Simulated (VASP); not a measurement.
# AgF in VASP: further runs

Runs on AgF. Level: PBE+U. Tasks: single point.

Program: VASP 6.6.1. These are calculated values, not measurements. Logs are shortened: lines on timing, memory, paths and dates and some standing lists are left out, and cuts for length are marked.

### 1 The sheet as given

The cell holds a sheet with vacuum, 2 atoms: a = 3.122 Å, b = 4.143 Å, c = 23.800 Å, α = 90.00°, β = 90.00°, γ = 90.00°.

The cell was built by a generator and needn't be a form met in nature.

### 2 Single point, PBE+U

Contents of INCAR:

```
SYSTEM = AgF
  PREC = Accurate
  ENCUT = 520
  EDIFF = 1E-7
  ISMEAR = -1
  SIGMA = 0.05
  LREAL = .FALSE.
  LASPH = .TRUE.
  NELM = 80
  ALGO = Normal
  ISIF = 2
  LWAVE = .FALSE.
  LCHARG = .FALSE.
  LMAXMIX = 4
  LDAU = .TRUE.
  LDAUTYPE = 2
  LDAUL = 2 -1
  LDAUU = 6 0
  LDAUJ = 0 0
  LDAUPRINT = 1
  LDIPOL = .TRUE.
  IDIPOL = 3
  DIPOL = 0.5 0.5 0.294
  GGA = PE
  NBANDS = 16
```

Contents of KPOINTS:

```
Automatic mesh
0
G
  9 7 1
  0 0 0
```

Contents of POSCAR:

```
AgF
1.0
    3.1221000000      0.0000000000      0.0000000000
    0.0000000000      4.1428800000      0.0000000000
    0.0000000000      0.0000000000     23.8000000000
Ag F
1 1
Direct
    0.0000000000      0.5000000000      0.2941200000
    0.0000000000      0.0000000000      0.2941200000
```

Potentials or basis: VASP PAW PBE potentials, release 64 (Ag, F).

The run is started by

```console
$ cat potpaw_PBE.64/Ag/POTCAR potpaw_PBE.64/F/POTCAR > POTCAR
$ mpirun -np 1 vasp_std > vasp.out
```

OUTCAR:

```text
SYSTEM = AgF
   PREC = Accurate
   ENCUT = 520
   EDIFF = 1E-7
   ISMEAR = -1
   LREAL = .FALSE.
   LASPH = .TRUE.
   NELM = 80
   ISIF = 2
   GGA = PE

 ion  position               nearest neighbor table
   1  0.000  0.500  0.294-   2 2.07   2 2.07
   2  0.000  0.000  0.294-   1 2.07   1 2.07

  LATTYP: Found a simple orthorhombic cell.
 ALAT       =     3.1221000000
 B/A-ratio  =     1.3269530124
 C/A-ratio  =     7.6230742129

  Lattice vectors:

 A1 = (   3.1221000000,   0.0000000000,   0.0000000000)
 A2 = (   0.0000000000,   4.1428800000,   0.0000000000)
 A3 = (   0.0000000000,   0.0000000000,  23.8000000000)

Analysis of symmetry for initial positions (statically):
=====================================================================
 Subroutine PRICEL returns:
 Original cell was already a primitive cell.

 Routine SETGRP: Setting up the symmetry group for a
 simple orthorhombic supercell.

 Subroutine GETGRP returns: Found  8 space group operations
 (whereof  4 operations were pure point group operations)
 out of a pool of  8 trial point group operations.

The static configuration has the point symmetry C_2v.
 The point group associated with its full space group is D_2h.

Analysis of symmetry for dynamics (positions and initial velocities):
=====================================================================
 Subroutine PRICEL returns:
 Original cell was already a primitive cell.

 Routine SETGRP: Setting up the symmetry group for a
 simple orthorhombic supercell.

 Subroutine GETGRP returns: Found  8 space group operations
 (whereof  4 operations were pure point group operations)
 out of a pool of  8 trial point group operations.

The dynamic configuration has the point symmetry C_2v.
 The point group associated with its full space group is D_2h.

 Subroutine INISYM returns: Found  8 space group operations
 (whereof  4 operations are pure point group operations),
 and found     1 'primitive' translations

----------------------------------------------------------------------------------------

                                     Primitive cell

  volume of cell :     307.8408

  direct lattice vectors                    reciprocal lattice vectors
     3.122100000  0.000000000  0.000000000     0.320297236  0.000000000  0.000000000
     0.000000000  4.142880000  0.000000000     0.000000000  0.241377979  0.000000000
     0.000000000  0.000000000 23.800000000     0.000000000  0.000000000  0.042016807

  length of vectors
     3.122100000  4.142880000 23.800000000     0.320297236  0.241377979  0.042016807

  position of ions in fractional coordinates (direct lattice)
     0.000000000  0.500000000  0.294120000
     0.000000000  0.000000000  0.294120000

  ion indices of the primitive-cell ions
   primitive index   ion index
                 1           1
                 2           2

----------------------------------------------------------------------------------------

 KPOINTS: Automatic mesh

Automatic generation of k-mesh.
 Grid dimensions read from file:
 generate k-points for:    9    7    1

 Generating k-lattice:

  Cartesian coordinates                     Fractional coordinates (reciprocal lattice)
     0.035588582  0.000000000  0.000000000     0.111111111  0.000000000  0.000000000
     0.000000000  0.034482568  0.000000000     0.000000000  0.142857143  0.000000000
     0.000000000  0.000000000  0.042016807     0.000000000  0.000000000  1.000000000

  Length of vectors
     0.035588582  0.034482568  0.042016807

  Shift w.r.t. Gamma in fractional coordinates (k-lattice)
     0.000000000  0.000000000  0.000000000

 Subroutine IBZKPT returns following result:
 ===========================================

 Found     20 irreducible k-points:

 Following reciprocal coordinates:
            Coordinates               Weight
  0.000000  0.000000  0.000000      1.000000
  0.111111  0.000000  0.000000      2.000000
  0.222222  0.000000  0.000000      2.000000
  0.333333  0.000000  0.000000      2.000000
  0.444444  0.000000  0.000000      2.000000
  0.000000  0.142857  0.000000      2.000000
[... 12 lines left out ...]
  0.333333  0.428571  0.000000      4.000000
  0.444444  0.428571  0.000000      4.000000
   k-points           NKPTS =     20   k-points in BZ     NKDIM =     20   number of bands    NBANDS=     16
   number of dos      NEDOS =    301   number of ions     NIONS =      2
   total plane-waves  NPLWV = 138240
   dimension x,y,z NGX =    24 NGY =   32 NGZ =  180
   dimension x,y,z NGXF=    48 NGYF=   64 NGZF=  360
   ions per type =               1   1
   NGX,Y,Z   is equivalent  to a cutoff of  12.78, 12.84, 12.57 a.u.
   NGXF,Y,Z  is equivalent  to a cutoff of  25.56, 25.68, 25.15 a.u.
 SYSTEM =  AgF
   PREC   = accura    normal or accurate (medium, high low for compatibility)
   ISTART =      0    job   : 0-new  1-cont  2-samecut
   ICHARG =      2    charge: 1-file 2-atom 10-const
   ISPIN  =      1    spin polarized calculation?
   LNONCOLLINEAR =      F non collinear calculations
   LSORBIT =      F    spin-orbit coupling
   LASPH  =      T    aspherical Exc in radial PAW
   ENCUT  =  520.0 eV  38.22 Ry    6.18 a.u.   5.81  7.70 44.25*2*pi/ulx,y,z
   NELM   =     80;   NELMIN=  2; NELMDL= -5     # of ELM steps
   EDIFF  = 0.1E-06   stopping-criterion for ELM
   LREAL  =      F    real-space projection
   EDIFFG = 0.1E-05   stopping-criterion for IOM
   NSW    =      0    number of steps for IOM
   IBRION =     -1    ionic relax: 0-MD 1-quasi-New 2-CG
   NFREE  =      0    steps in history (QN), initial steepest desc. (CG)
   ISIF   =      2    stress and relaxation
   ISYM   =      2    0-nonsym 1-usesym 2-fastsym
   POTIM  = 0.5000    time-step for ionic-motion
   TEBEG  =    0.0;   TEEND  =   0.0 temperature during run
   PSTRESS=    0.0 pullay stress
   NELECT =      18.0000    total number of electrons
   NUPDOWN=      -1.0000    fix difference up-down
   EMIN   =  10.00;   EMAX   =-10.00  energy-range for DOS
   EFERMI =   0.00;   METHOD = LEGACY
   ISMEAR =    -1;   SIGMA  =   0.05  broadening in eV -4-tet -1-fermi 0-gaus
   EFERMI_NEDOS =   21; number of points for ismear=-14 and -15
   IALGO  =     38    algorithm
   IMIX   =      4    mixing-type and parameters
     AMIX     =   0.40;   BMIX     =  1.00
     AMIX_MAG =   1.60;   BMIX_MAG =  1.00
  volume/ion in A,a.u.               =     153.92      1038.71
  Fermi-wavevector in a.u.,A,eV,Ry     =   0.635414  1.200759  5.493370  0.403751
  Thomas-Fermi vector in A             =   1.699740
   LORBIT       =      0    0 simple, 1 ext, 2 COOP (PROOUT), +10 PAW based schemes
 LDA+U is selected, type is set to LDAUTYPE =  2
   angular momentum for each species LDAUL =     2   -1
   U (eV)           for each species LDAUU =   6.0  0.0
   J (eV)           for each species LDAUJ =   0.0  0.0
   GGA     = PE    functional components
   LHFCALC =     F    Hartree Fock is set to
   AEXX    =    0.0000 exact exchange contribution
   IVDW    =     0    specifies the selected vdW correction
   LEPSILON=     F    determine dielectric tensor
   LRPA    =     F    only Hartree local field effects (RPA)
 non-spin polarized calculation
  energy-cutoff  :      520.00
  volume of cell :      307.84
 maximum number of plane-waves:      8323
 NGX is ok and might be reduce to    24
   NGX = 11   NGY = 15   NGZ = 89

 dipolmoment           0.000000      0.000000     -0.000000 electrons x Angstroem

atom =   1  type =  1  l = 2

 onsite density matrix

spin component  1

  0.9712  0.0000  0.0000  0.0000  0.0000
  0.0000  0.9718  0.0000  0.0000  0.0000
  0.0000  0.0000  0.9584  0.0000 -0.0036
  0.0000  0.0000  0.0000  0.9595  0.0000
  0.0000  0.0000 -0.0036  0.0000  0.9418

spin component  2

  0.9712  0.0000  0.0000  0.0000  0.0000
  0.0000  0.9718  0.0000  0.0000  0.0000
  0.0000  0.0000  0.9584  0.0000 -0.0036
  0.0000  0.0000  0.0000  0.9595  0.0000
  0.0000  0.0000 -0.0036  0.0000  0.9418

 occupancies and eigenvectors

  o =  0.9411  v =  0.0000  0.0000 -0.2033  0.0000 -0.9791  0.0000  0.0000  0.0000  0.0000  0.0000      0.0000  0.0000  0.0000  0.0000  0.0000  0.0000  0.0000  0.0000  0.0000  0.0000
  o =  0.9411  v =  0.0000  0.0000  0.0000  0.0000  0.0000  0.0000  0.0000 -0.2033  0.0000 -0.9791      0.0000  0.0000  0.0000  0.0000  0.0000  0.0000  0.0000  0.0000  0.0000  0.0000
  o =  0.9592  v =  0.0000  0.0000  0.9791  0.0000 -0.2033  0.0000  0.0000  0.0000  0.0000  0.0000      0.0000  0.0000  0.0000  0.0000  0.0000  0.0000  0.0000  0.0000  0.0000  0.0000
  o =  0.9592  v =  0.0000  0.0000  0.0000  0.0000  0.0000  0.0000  0.0000  0.9791  0.0000 -0.2033      0.0000  0.0000  0.0000  0.0000  0.0000  0.0000  0.0000  0.0000  0.0000  0.0000
  o =  0.9595  v =  0.0000  0.0000 -0.0000  1.0000  0.0000  0.0000  0.0000  0.0000  0.0000  0.0000      0.0000  0.0000  0.0000  0.0000  0.0000  0.0000  0.0000  0.0000  0.0000  0.0000
  o =  0.9595  v =  0.0000  0.0000  0.0000  0.0000  0.0000  0.0000  0.0000 -0.0000  1.0000  0.0000      0.0000  0.0000  0.0000  0.0000  0.0000  0.0000  0.0000  0.0000  0.0000  0.0000
  o =  0.9712  v =  1.0000  0.0000  0.0000  0.0000  0.0000  0.0000  0.0000  0.0000  0.0000  0.0000      0.0000  0.0000  0.0000  0.0000  0.0000  0.0000  0.0000  0.0000  0.0000  0.0000
  o =  0.9712  v =  0.0000  0.0000  0.0000  0.0000  0.0000  1.0000  0.0000  0.0000  0.0000  0.0000      0.0000  0.0000  0.0000  0.0000  0.0000  0.0000  0.0000  0.0000  0.0000  0.0000
  o =  0.9718  v =  0.0000  0.0000  0.0000  0.0000  0.0000  0.0000  1.0000  0.0000  0.0000  0.0000      0.0000  0.0000  0.0000  0.0000  0.0000  0.0000  0.0000  0.0000  0.0000  0.0000
  o =  0.9718  v =  0.0000  1.0000  0.0000  0.0000  0.0000  0.0000  0.0000  0.0000  0.0000  0.0000      0.0000  0.0000  0.0000  0.0000  0.0000  0.0000  0.0000  0.0000  0.0000  0.0000

 number of electron      18.0000003 magnetization

 dipolmoment           0.000000      0.000000      0.000000 electrons x Angstroem

 Free energy of the ion-electron system (eV)
  ---------------------------------------------------
  ext. energy  EPLUGINS =         0.00000000
  ---------------------------------------------------
  free energy    TOTEN  =        -4.58563000 eV

  energy without entropy =       -4.58563000  energy(sigma->0) =       -4.58563000

 E-fermi :  -4.2561     XC(G=0):  -1.5078

 val. band max:       -5.3336785260   @ k =   0.4444   0.4286   0.0000
 cond. band min:      -3.2788230275   @ k =   0.0000   0.0000   0.0000
 fundamental gap:      2.0548554985
 Fermi energy:        -4.2561203581

 k-point     1 :       0.0000    0.0000    0.0000
  band No.  band energies     occupation
      1     -26.2408      2.00000
      2      -9.4342      2.00000
      3      -8.8094      2.00000
      4      -8.5678      2.00000
      5      -8.5584      2.00000
      6      -8.3914      2.00000
[... 8 lines left out ...]
     15       2.3195      0.00000
     16       2.3959      0.00000

 k-point     2 :       0.1111    0.0000    0.0000
  band No.  band energies     occupation
      1     -26.2306      2.00000
      2      -9.3052      2.00000
      3      -8.8010      2.00000
      4      -8.6450      2.00000
      5      -8.6395      2.00000
      6      -8.3566      2.00000
[... 8 lines left out ...]
     15       2.5142      0.00000
     16       2.5821      0.00000

 k-point     3 :       0.2222    0.0000    0.0000
  band No.  band energies     occupation
      1     -26.2048      2.00000
      2      -8.9899      2.00000
      3      -8.8100      2.00000
      4      -8.8054      2.00000
      5      -8.7799      2.00000
      6      -8.2887      2.00000
[... 8 lines left out ...]
     15       3.0945      0.00000
     16       3.1407      0.00000
[... 286 lines left out ...]
 k-point    19 :       0.3333    0.4286    0.0000
  band No.  band energies     occupation
      1     -25.9731      2.00000
      2     -11.2788      2.00000
      3      -9.7054      2.00000
      4      -9.4464      2.00000
      5      -8.9763      2.00000
      6      -8.6619      2.00000
[... 8 lines left out ...]
     15       4.5102      0.00000
     16       4.7410      0.00000

 k-point    20 :       0.4444    0.4286    0.0000
  band No.  band energies     occupation
      1     -25.9537      2.00000
      2     -11.2582      2.00000
      3      -9.8730      2.00000
      4      -9.4156      2.00000
      5      -9.0878      2.00000
      6      -8.4934      2.00000
[... 8 lines left out ...]
     15       5.5264      0.00000
     16       5.9317      0.00000

------------------------ aborting loop because EDIFF is reached ----------------------------------------

 vacuum level on the upper side and lower side of the slab       (xc-potential included)        -0.011        -0.011

  FORCE on cell =-STRESS in cart. coord.  units (eV):
  Direction    XX          YY          ZZ          XY          YZ          ZX
  --------------------------------------------------------------------------------------
  -------------------------------------------------------------------------------------
  Total        0.1865396     -0.0269212     -0.0696610      0.0000000      0.0000000      0.0000000
  in kB        0.9708576     -0.1401131     -0.3625554      0.0000000      0.0000000      0.0000000
  external PRESSURE =       0.1560630 kB  Pullay stress =       0.0000000 kB

 VOLUME and BASIS-vectors are now :
 -----------------------------------------------------------------------------
  energy-cutoff  :      520.00
  volume of cell :      307.84
      direct lattice vectors                 reciprocal lattice vectors
     3.122100000  0.000000000  0.000000000     0.320297236  0.000000000  0.000000000
     0.000000000  4.142880000  0.000000000     0.000000000  0.241377979  0.000000000
     0.000000000  0.000000000 23.800000000     0.000000000  0.000000000  0.042016807

 POSITION                                       TOTAL-FORCE (eV/Angst)
 -----------------------------------------------------------------------------------
      0.00000      2.07144      7.00006         0.000000      0.000000     -0.000000
      0.00000      0.00000      7.00006         0.000000      0.000000      0.000000
 -----------------------------------------------------------------------------------
    total drift:                               -0.000000      0.000000     -0.000034

  FREE ENERGIE OF THE ION-ELECTRON SYSTEM (eV)
  ---------------------------------------------------
  free  energy   TOTEN  =        -4.5856300049 eV

  energy  without entropy=       -4.5856300048  energy(sigma->0) =       -4.58563000

 vacuum level on the upper side and lower side of the slab         0.782         0.782
```

It took 4.3 min on 1 thread of AMD EPYC 7R43 (Zen 3), shared host; peak memory 0.36 GiB.

Results:

* Free energy: -4.5856 eV
* Band gap on the k mesh: 2.05 eV, indirect (least direct gap 3.44 eV)

Levels at points of the mesh, in eV from the valence-band top:
| k point | band 5 | band 6 | band 7 | band 8 | band 9 | band 10 | band 11 | band 12 | band 13 | band 14 |
| --- | --- | --- | --- | --- | --- | --- | --- | --- | --- | --- |
| (0.00, 0.00, 0.00) | -3.22 | -3.06 | -3.05 | -2.06 | -1.38 | 2.05 | 4.99 | 6.10 | 6.53 | 6.54 |

Eigenvalues of the final occupation matrices:
```
    site  spin  trace               eigenvalues
site 1 d     1   4.80  0.94 0.96 0.96 0.97 0.97
site 1 d     2   4.80  0.94 0.96 0.96 0.97 0.97
```

### 3 Single point, PBE+U

Edit INCAR of step 2 so:

```diff
@@ -17,3 +17,3 @@
   LDAUL = 2 -1
-  LDAUU = 6 0
+  LDAUU = 8 0
   LDAUJ = 0 0
```

KPOINTS is that of step 2.

POSCAR is that of step 2.

Potentials or basis: VASP PAW PBE potentials, release 64 (Ag, F).

The run is started by

```console
$ cat potpaw_PBE.64/Ag/POTCAR potpaw_PBE.64/F/POTCAR > POTCAR
$ mpirun -np 1 vasp_std > vasp.out
```

Run time: 3.9 min. Hardware: 1 thread of AMD EPYC 7R43 (Zen 3), shared host; peak memory 0.35 GiB.

Results (log left out):

| Item | Value |
| --- | --- |
| Free energy | -4.2557 eV |
| Band gap on the k mesh | 2.41 eV, indirect (least direct gap 3.38 eV) |

Levels at points of the mesh, in eV from the valence-band top:
| k point | band 6 | band 7 | band 8 | band 9 | band 10 | band 11 | band 12 | band 13 |
| --- | --- | --- | --- | --- | --- | --- | --- | --- |
| (0.00, 0.00, 0.00) | -3.49 | -2.61 | -1.66 | -0.97 | 2.41 | 5.34 | 6.39 | 6.82 |

Eigenvalues of the final occupation matrices:
```tsv
site	spin	trace	eigenvalues
site 1 d	1	4.85	0.96 0.97 0.97 0.98 0.98
site 1 d	2	4.85	0.96 0.97 0.97 0.98 0.98
```
